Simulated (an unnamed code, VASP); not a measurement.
## Cross-check of SiC (wurtzite SiC, size series) between VASP and the unnamed code

One calculation is typed for both programs; each brings its own data sets. How far apart do they land? The cell is taken from a series of runs on this material, whose earlier steps may have relaxed, scaled, displaced or heated it; both programs get it as it stands.

Calculated with the unnamed code; plane waves, with VASP 6.6.1 beside it; r2SCAN.

### Step 1. The starting structure

The cell holds 144 atoms: 72 Si and 72 C. Its edges and angles: a = 9.267 Å, b = 9.267 Å, c = 20.070 Å, α = 90.0°, β = 90.0°, γ = 120.0°. It derives from SiC (wurtzite), repeated 3×3×4. As first built, before any earlier steps moved the atoms or strained the cell (in the runner's words): wurtzite SiC (a = 3.076 A, c = 5.048 A), 3 x 3 x 4 conventional cells; ideal positions.

### Step 2. The unnamed code: single point, r2SCAN

The unnamed code runs on its PAW soft_1 files.

With cell and atoms fixed, the geometry can't cause a difference; cores, projectors, grids and the points listed under the comparison can.

Contents of input.yaml:

```yaml
crystal:
  lattice:
    - [9.26678, 0.0, 0.0]
    - [-4.63339, 8.02527, 0.0]
    - [0.0, 0.0, 20.06966]
  atoms:
    - { symbol: Si, position: [1.0, 1.0, 0.00039] }
    - { symbol: C, position: [0.11111, 0.22222, 0.03086] }
    - { symbol: Si, position: [0.11111, 0.22222, 0.12539] }
    - { symbol: C, position: [1.0, 1.0, 0.15586] }
    - { symbol: Si, position: [1.0, 1.0, 0.25039] }
    - { symbol: C, position: [0.11111, 0.22222, 0.28086] }
    - { symbol: Si, position: [0.11111, 0.22222, 0.37539] }
    - { symbol: C, position: [1.0, 1.0, 0.40586] }
    - { symbol: Si, position: [1.0, 1.0, 0.50039] }
    - { symbol: C, position: [0.11111, 0.22222, 0.53086] }
    - { symbol: Si, position: [0.11111, 0.22222, 0.62539] }
    - { symbol: C, position: [1.0, 1.0, 0.65586] }
    - { symbol: Si, position: [1.0, 1.0, 0.75039] }
    - { symbol: C, position: [0.11111, 0.22222, 0.78086] }
    - { symbol: Si, position: [0.11111, 0.22222, 0.87539] }
    - { symbol: C, position: [1.0, 1.0, 0.90586] }
    - { symbol: Si, position: [1.0, 0.33333, 0.00039] }
    - { symbol: C, position: [0.11111, 0.55556, 0.03086] }
    - { symbol: Si, position: [0.11111, 0.55556, 0.12539] }
    - { symbol: C, position: [1.0, 0.33333, 0.15586] }
    - { symbol: Si, position: [1.0, 0.33333, 0.25039] }
    - { symbol: C, position: [0.11111, 0.55556, 0.28086] }
    - { symbol: Si, position: [0.11111, 0.55556, 0.37539] }
    - { symbol: C, position: [1.0, 0.33333, 0.40586] }
    - { symbol: Si, position: [1.0, 0.33333, 0.50039] }
    - { symbol: C, position: [0.11111, 0.55556, 0.53086] }
    - { symbol: Si, position: [0.11111, 0.55556, 0.62539] }
    - { symbol: C, position: [1.0, 0.33333, 0.65586] }
    - { symbol: Si, position: [1.0, 0.33333, 0.75039] }
    - { symbol: C, position: [0.11111, 0.55556, 0.78086] }
[... 108 atom lines left out ...]
    - { symbol: Si, position: [0.77778, 0.88889, 0.62539] }
    - { symbol: C, position: [0.66667, 0.66667, 0.65586] }
    - { symbol: Si, position: [0.66667, 0.66667, 0.75039] }
    - { symbol: C, position: [0.77778, 0.88889, 0.78086] }
    - { symbol: Si, position: [0.77778, 0.88889, 0.87539] }
    - { symbol: C, position: [0.66667, 0.66667, 0.90586] }
kpoints:
  mp_grid: { grid: [1, 1, 1] }
hamiltonian:
  xc: r2scan
  pseudopotentials: { kind: paw, paw: { folder: soft_1 } }
scf:
  occupations: { method: fixed }
output:
  forces: true
  stress: true
  populations: true
  dos:
    method: { smearing: { sigma: 0.15 } }
    de: 0.1
    projected: { site_lists: { C: [C], Si: [Si] } }
  eigenvalues: true
  write_density: true
  write_potential: true
  volumetric_format: npy
  elf: true
```

Command:

```sh
$ dft run input.yaml --threads 4 --pin off --max-ram 8192MiB --backend cpu --events-out ev --progress --plain --runs-dir out
```

The program printed:

```text
Warning: the atoms were moved onto the symmetric positions of the space group found under crystal.symmetry.tolerance 1.0e-5 (fractional; no operation is sought that the atoms, as they stand in a round, miss by more than twice it, and no atom is moved by as much as it), and the run uses the moved positions. Before a round's move an operation carried an atom to 1.08e-4 Å from where it should land, the largest such dist [...]
[...]
atom 124  C     -0.00000000     0.00000000    -0.00179831
  atom 125  Si    -0.00000000     0.00000000     0.00177493
  atom 126  C      0.00000000     0.00000000    -0.00179831
  atom 127  Si     0.00000000    -0.00000000     0.00177493
  atom 128  C     -0.00000000    -0.00000000    -0.00179831
  atom 129  Si    -0.00000000     0.00000000     0.00177493
  atom 130  C     -0.00000000     0.00000000    -0.00179831
  atom 131  Si     0.00000000     0.00000000     0.00177493
  atom 132  C      0.00000000    -0.00000000    -0.00179831
  atom 133  Si     0.00000000     0.00000000     0.00177493
  atom 134  C     -0.00000000    -0.00000000    -0.00179831
  atom 135  Si     0.00000000    -0.00000000     0.00177493
  atom 136  C     -0.00000000    -0.00000000    -0.00179831
  atom 137  Si     0.00000000     0.00000000     0.00177493
  atom 138  C      0.00000000     0.00000000    -0.00179831
  atom 139  Si     0.00000000    -0.00000000     0.00177493
  atom 140  C      0.00000000     0.00000000    -0.00179831
  atom 141  Si    -0.00000000     0.00000000     0.00177493
  atom 142  C      0.00000000     0.00000000    -0.00179831
  atom 143  Si    -0.00000000    -0.00000000     0.00177493
  atom 144  C     -0.00000000    -0.00000000    -0.00179831
  max |Σ_I F_I| component: 1.68e-3 eV/Å
--- Stress (GPa, compression-positive) ---
       -0.002848       0.000000       0.000000
        0.000000      -0.002848       0.000000
        0.000000      -0.000000       0.005247
  P = ⅓ Tr σ = -0.0001 GPa (-0.001 kbar)
--- Band table (eV) ---
  k-point 0: bands = ["-6.7893", "-6.4689", "-6.4689", "-5.5336", "-5.5336", "-4.8997", "-4.8997", "-4.8997", "-4.8997", "-4.8997", "-4.8997", "-4.5998", "-4.5998", "-4.5998", "-4.5998", "-4.5998", "-4.5998", "-4.5998", "-4.5998", "-4.5998", "-4.5998", "-4.5998", "-4.5998", "-4.1206", "-4.1206", "-3.7398", "-3.7398", "-3.7398", "-3.7398", "-3.7398", "-3.7398", "-3.7398", "-3.7398", "-3.7398", "-3.7398", "-3.7398", "- [...]
--- Löwdin populations: 144 sites ---
  site symbol       q [e]
     0     Si      2.9031
     1      C      5.0124
     2     Si      2.9031
     3      C      5.0124
     4     Si      2.9031
     5      C      5.0124
     6     Si      2.9031
     7      C      5.0124
     8     Si      2.9031
     9      C      5.0124
    10     Si      2.9031
    11      C      5.0124
    12     Si      2.9031
    13      C      5.0124
    14     Si      2.9031
    15      C      5.0124
    16     Si      2.9031
    17      C      5.0124
    18     Si      2.9031
    19      C      5.0124
    20     Si      2.9031
    21      C      5.0124
    22     Si      2.9031
    23      C      5.0124
[...]
136     Si      2.9031
   137      C      5.0124
   138     Si      2.9031
   139      C      5.0124
   140     Si      2.9031
   141      C      5.0124
   142     Si      2.9031
   143      C      5.0124
  spilling = 0.010571 (of n_electrons = 576.000000)
```

Elapsed: 29 s, on 4 threads of Intel Xeon Platinum 8488C (Sapphire Rapids), shared host; peak memory 4.5 GiB.

### Step 3. VASP: single point, r2SCAN

The same cell, functional and mesh now go to VASP, with its own data sets.

Lines of VASP's logs that name or quote its potential files are left out.

Contents of INCAR:

```
SYSTEM = SiC
PREC = Accurate
ENCUT = 660
EDIFF = 1E-06
NELM = 120
ISMEAR = 0
SIGMA = 0.01
LREAL = Auto
ALGO = Normal
METAGGA = R2SCAN
LASPH = .TRUE.
NBANDS = 388
LORBIT = 11
LWAVE = .FALSE.
LCHARG = .FALSE.
ISIF = 2
GGA_COMPAT = .FALSE.
EFERMI = MIDGAP
LMIXTAU = .TRUE.
```

Contents of POSCAR:

```
SiC
1.0
    9.2667800000      0.0000000000      0.0000000000
   -4.6333900000      8.0252700000      0.0000000000
    0.0000000000      0.0000000000     20.0696600000
Si C
72 72
Direct
    0.0000000000      0.0000000000      0.0003900000
    0.1111100000      0.2222200000      0.1253900000
    0.0000000000      0.0000000000      0.2503900000
    0.1111100000      0.2222200000      0.3753900000
    0.0000000000      0.0000000000      0.5003900000
    0.1111100000      0.2222200000      0.6253900000
    0.0000000000      0.0000000000      0.7503900000
    0.1111100000      0.2222200000      0.8753900000
    0.0000000000      0.3333300000      0.0003900000
    0.1111100000      0.5555600000      0.1253900000
    0.0000000000      0.3333300000      0.2503900000
    0.1111100000      0.5555600000      0.3753900000
    0.0000000000      0.3333300000      0.5003900000
    0.1111100000      0.5555600000      0.6253900000
    0.0000000000      0.3333300000      0.7503900000
    0.1111100000      0.5555600000      0.8753900000
    0.0000000000      0.6666700000      0.0003900000
    0.1111100000      0.8888900000      0.1253900000
    0.0000000000      0.6666700000      0.2503900000
    0.1111100000      0.8888900000      0.3753900000
    0.0000000000      0.6666700000      0.5003900000
    0.1111100000      0.8888900000      0.6253900000
    0.0000000000      0.6666700000      0.7503900000
    0.1111100000      0.8888900000      0.8753900000
    0.3333300000      0.0000000000      0.0003900000
    0.4444400000      0.2222200000      0.1253900000
    0.3333300000      0.0000000000      0.2503900000
    0.4444400000      0.2222200000      0.3753900000
    0.3333300000      0.0000000000      0.5003900000
    0.4444400000      0.2222200000      0.6253900000
[... 108 atom lines left out ...]
    0.7777800000      0.8888900000      0.2808600000
    0.6666700000      0.6666700000      0.4058600000
    0.7777800000      0.8888900000      0.5308600000
    0.6666700000      0.6666700000      0.6558600000
    0.7777800000      0.8888900000      0.7808600000
    0.6666700000      0.6666700000      0.9058600000
```

Contents of KPOINTS:

```
Automatic mesh
0
Gamma
1 1 1
0 0 0
```

The projector-augmented-wave data sets are Si and C (PBE family, release 64).

Command:

```sh
$ export OMP_NUM_THREADS=4
$ mpirun -np 1 vasp_gam
```

The program printed:

```text
[banner, memory and clock lines left out]
running    1 mpi-ranks, on    1 nodes
[...]
Offloading initialized ...    1 GPUs detected
[...]
|                                                                             |
|               ----> ADVICE to this user running VASP <----                  |
|                                                                             |
|     You enforced a specific xc type in the INCAR file but a different       |
|     [... a line on the potential file left out ...]
|     I HOPE YOU KNOW WHAT YOU ARE DOING!                                     |
|                                                                             |

 LDA part: xc-table for (None), standard interpolation
 POSCAR, INCAR and KPOINTS ok, starting setup
[...]
entering main loop
       N       E                     dE             d eps       ncg     rms          rms(c)
DAV:   1     0.364337974404E+04    0.36434E+04   -0.36092E+05   776   0.179E+03
DAV:   2    -0.114295907426E+04   -0.47863E+04   -0.44508E+04   988   0.318E+02
DAV:   3    -0.158426389712E+04   -0.44130E+03   -0.43592E+03   936   0.904E+01
DAV:   4    -0.159571248677E+04   -0.11449E+02   -0.11398E+02   920   0.157E+01
[...]
DAV:  12    -0.137302231989E+04   -0.16254E-04   -0.21153E-04   920   0.239E-02    0.458E-02
DAV:  13    -0.137302230842E+04    0.11465E-04   -0.91169E-06   904   0.569E-03    0.121E-02
DAV:  14    -0.137302230823E+04    0.19204E-06   -0.19383E-06   528   0.181E-03
   1 F= -.13730223E+04 E0= -.13730223E+04  d E =0.000000E+00
```

From OUTCAR (step 3):

```text
  FREE ENERGIE OF THE ION-ELECTRON SYSTEM (eV)
  ---------------------------------------------------
  free  energy   TOTEN  =     -1373.0223082291 eV

  energy  without entropy=    -1373.0223082291  energy(sigma->0) =    -1373.02230823
```

The run ends at a pressure of -0.46 GPa, with forces up to 0.0063 eV/Å.

### Step 4. Comparison

Known differences besides the potentials themselves: VASP keeps PBE cores, the unnamed code makes them for the functional; fixed occupations in the unnamed code, narrow Gaussian smearing in VASP; the unnamed code takes its cutoff from its data sets, VASP runs at 660 eV. Total energies have different zeros and are not compared.

The two programs side by side:

```csv
quantity,unnamed code,VASP,difference
pressure (GPa),0.00,-0.46,+0.46
gap on the k mesh (eV),2.646,2.657,-0.011
```

The largest component of a force difference here is 4 meV/Å. A gap on the mesh is an upper bound, since the band edges may lie between its points.

### Step 5. Results

```yaml
difference_in_gap_on_the_k_mesh_single_point_r2scan: -0.011 eV
```

What this shows: The difference in gap on the k mesh is -0.011 eV (single point, r2SCAN), within the 0.08 eV picked in this series as the mark of a large difference. How closely two codes agree says nothing of how well the functional describes the real material.

[Lines on the potential files, build, host, timing and source positions are cut from VASP's logs without a mark.]

[Logs are printed without paths, hosts, clocks, repeated set-up lines and the standing remarks that a program may print on its own settings, such as how far it seeks lower states.]

[Hosts, paths, dates, database ids (printed as entryN), source tags and the programs' standing remarks are cut or masked in the printed files.]

[VASP runs that did not converge can be left out without a line of their own.]
